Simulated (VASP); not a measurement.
Level of theory: PBEsol GGA, VASP's PBE PAW potentials (set 64) (plane waves; VASP).

Gaps are without spin-orbit coupling.

| Item | Result |
|---|---|
| volume per atom | 22.10 Å³/atom |
| band gap (over mesh and band path) | 1.83 eV |
| smallest direct gap (over mesh and band path) | 3.59 eV |
| Hill bulk modulus | 60.3 GPa |
| Hill shear modulus | 40.7 GPa |

Question: Which relaxed crystal gives these values?
A. ZnCdSe2, P3m1 (156)
B. ZnCdS2, P-4m2 (115)
C. ZnSiP2, I-42d (122)
D. BeTe, F-43m (216)

Answer: D, BeTe, F-43m (216)
